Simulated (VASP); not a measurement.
VASP runs on Fe$_{3}$N (a trial cell in the D03 structure, space group Fm-3m) share one base input (PBE GGA, plane waves, VASP's PBE PAW potentials (set 64)) and change the settings named in each case.

File KPOINTS:
```
kpoints
0
Gamma
6 6 6
```

### POSCAR
```
Fe3N
1
    0.0000000000     2.9466660000     2.9466660000
    2.9466660000     0.0000000000     2.9466660000
    2.9466660000     2.9466660000     0.0000000000
N Fe
1 3
Direct
  0.0000000000   0.0000000000   0.0000000000
  0.5000000000   0.5000000000   0.5000000000
  0.2500000000   0.2500000000   0.2500000000
  0.7500000000   0.7500000000   0.7500000000
```

**INCAR**
```
SYSTEM = Fe3N
PREC = Accurate
ENCUT = 520
EDIFF = 1E-6
NELM = 100
ALGO = Normal
LREAL = .FALSE.
LASPH = .TRUE.
ISMEAR = 0
SIGMA = 0.05
GGA = PE
LMAXMIX = 4
ISPIN = 2
MAGMOM = 0.0 4.0 4.0 4.0
LORBIT = 10
LWAVE = .FALSE.
LCHARG = .FALSE.
ISIF = 2
```

POTCAR, in this order: N Fe (PBE.64 set). Program: vasp_std.

```tsv
change	E(σ→0) (eV/atom)	pressure (GPa)	moment (μB)	−TS (eV)
base run	-7.1346	-17.49	9.43	-0.0063
LDAU = .TRUE., LDAUJ = 0 0, LDAUL = -1 2, LDAUTYPE = 2, LDAUU = 0 1.0	-6.6182	-16.32	9.63	-0.0055
LDAU = .TRUE., LDAUJ = 0 0, LDAUL = -1 2, LDAUTYPE = 2, LDAUU = 0 2.0	-6.1262	-15.07	9.79	-0.0070
LDAU = .TRUE., LDAUJ = 0 0, LDAUL = -1 2, LDAUTYPE = 2, LDAUU = 0 3.0	-5.6610	-13.54	10.05	-0.0051
LDAU = .TRUE., LDAUJ = 0 0, LDAUL = -1 2, LDAUTYPE = 2, LDAUU = 0 4.0	-5.2235	-11.38	10.33	-0.0058
LDAU = .TRUE., LDAUJ = 0 0, LDAUL = -1 2, LDAUTYPE = 2, LDAUU = 0 5.0	-4.8137	-10.34	10.33	-0.0049
LDAU = .TRUE., LDAUJ = 0 0, LDAUL = -1 2, LDAUTYPE = 2, LDAUU = 0 6.0	-4.4292	-9.33	10.33	-0.0041
LDAU = .TRUE., LDAUJ = 0 0, LDAUL = -1 2, LDAUTYPE = 2, LDAUU = 0 8.0	-3.7355	-7.12	10.33	-0.0014
LDAU = .TRUE., LDAUJ = 0 0, LDAUL = -1 2, LDAUTYPE = 2, LDAUU = 0 5.0, LMAXMIX = 2	-4.8137	-10.33	10.33	-0.0050
```
 Energies of different potentials or functionals have different zeros. The moments were started parallel, and other spin orders were not tried in this run. The 6×6×6 mesh is coarse for a metal: the constant, non-integer moment of 10.33 μB from U = 4 eV on points to levels filling in steps on this mesh, and is no sign of a true saturation.

Left out are runs that ran out of time, are held back, or changed the cell or the kind of run, fixed moments of cells without a moment, rows past the twelfth, gaps on odd meshes, pressures of charged cells and columns that move by less than the noise.

The structure was generated: Fe3N was put into the D03 type (Fm-3m), which need not be its known phase. The cell was not relaxed at this level.
